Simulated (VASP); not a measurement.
Computed with PW91 GGA, VASP's PBE PAW potentials (set 64) (plane waves; VASP 6.6.1).

VASP input:

### KPOINTS
```
k-points along high-symmetry lines
15
Line-mode
Reciprocal
  0.000000   0.000000   0.000000 ! GAMMA
  0.500000  -0.500000   0.500000 ! H

  0.500000  -0.500000   0.500000 ! H
  0.000000  -0.000000   0.500000 ! N

  0.000000  -0.000000   0.500000 ! N
  0.000000   0.000000   0.000000 ! GAMMA

  0.000000   0.000000   0.000000 ! GAMMA
  0.250000   0.250000   0.250000 ! P

  0.250000   0.250000   0.250000 ! P
  0.500000  -0.500000   0.500000 ! H

  0.250000   0.250000   0.250000 ! P
  0.000000  -0.000000   0.500000 ! N
```

POSCAR:
```
Rb
1
   -2.8336815296     2.8336815296     2.8336815296
    2.8336815296    -2.8336815296     2.8336815296
    2.8336815296     2.8336815296    -2.8336815296
Rb
1
Direct
  0.0000000000   0.0000000000   0.0000000000
```

**INCAR**
```
! general
SYSTEM  = Rb
PREC    = Accurate
ENCUT   = 520
LREAL   = F
LASPH   = T
ICHARG  = 11

! electronic loop
EDIFF   = 1E-7
NELM    = 100
ALGO    = Normal
LMAXMIX = 4

! smearing
ISMEAR  = 0
SIGMA   = 0.05

! functional
GGA     = 91

! output
LWAVE   = F
LCHARG  = F
LORBIT  = 11
```

POTCAR, in this order: Rb_sv (PBE.64 set). Program: vasp_std. Read from the step before: CHGCAR.

Output of the run:

**OSZICAR**
```
       N       E                     dE             d eps       ncg     rms          rms(c)
DAV:   1     0.490322882726E+02    0.49032E+02   -0.33823E+03  1440   0.819E+02
DAV:   2     0.170292306603E+01   -0.47329E+02   -0.46254E+02  1624   0.139E+02
DAV:   3    -0.992016639348E+00   -0.26949E+01   -0.26934E+01  1864   0.394E+01
DAV:   4    -0.107650247121E+01   -0.84486E-01   -0.84359E-01  2384   0.569E+00
DAV:   5    -0.107741406171E+01   -0.91159E-03   -0.91154E-03  1984   0.422E-01
DAV:   6    -0.107742297068E+01   -0.89090E-05   -0.89089E-05  2528   0.327E-02
DAV:   7    -0.107742299006E+01   -0.19373E-07   -0.19348E-07  2064   0.163E-03
   1 F= -.10774230E+01 E0= -.10769055E+01  d E =-.103505E-02
```

**OUTCAR**
```
 val. band max:        0.3865568799   @ k =   0.1964   0.1964   0.1964

 cond. band min:       0.4391462406   @ k =   0.0893   0.0893   0.4107



 k-point     1 :       0.0000    0.0000    0.0000
  band No.  band energies     occupation
      1     -28.8785      2.00000
      2     -12.9746      2.00000
      3     -12.9746      2.00000
      4     -12.9746      2.00000
      5      -1.9662      2.00000
      6       3.6515      0.00000
      7       3.6515      0.00000
      8       3.6515      0.00000

 k-point     2 :       0.0357   -0.0357    0.0357
  band No.  band energies     occupation
      1     -28.8784      2.00000
      2     -12.9763      2.00000
      3     -12.9754      2.00000
      4     -12.9754      2.00000
      5      -1.9359      2.00000
      6       3.6161      0.00000
      7       3.6161      0.00000
      8       3.6703      0.00000

 k-point     3 :       0.0714   -0.0714    0.0714
  band No.  band energies     occupation
      1     -28.8781      2.00000
      2     -12.9810      2.00000
      3     -12.9778      2.00000
      4     -12.9778      2.00000
      5      -1.8457      2.00000
      6       3.5230      0.00000
      7       3.5230      0.00000
      8       3.7266      0.00000

 k-point     4 :       0.1071   -0.1071    0.1071
  band No.  band energies     occupation
      1     -28.8776      2.00000
      2     -12.9882      2.00000
      3     -12.9817      2.00000
      4     -12.9817      2.00000
      5      -1.6975      2.00000
      6       3.4004      0.00000
      7       3.4004      0.00000
      8       3.7643      0.00000

 k-point     5 :       0.1429   -0.1429    0.1429
  band No.  band energies     occupation
      1     -28.8769      2.00000
      2     -12.9970      2.00000
      3     -12.9869      2.00000
      4     -12.9869      2.00000
      5      -1.4942      2.00000
      6       3.2753      0.00000
      7       3.2753      0.00000
      8       3.3698      0.00000
...
```

The density is held fixed in this step, so its total energy and stress have no physical meaning. Rb is a metal: the printed band maximum and minimum are only the nearest levels below and above the Fermi level among the k-points on the path, not the edges of a gap. That Fermi level and the occupations come from filling the path's k-points alone, so they aren't those of the crystal.

The compound is Rb in the bcc structure. It was relaxed first.
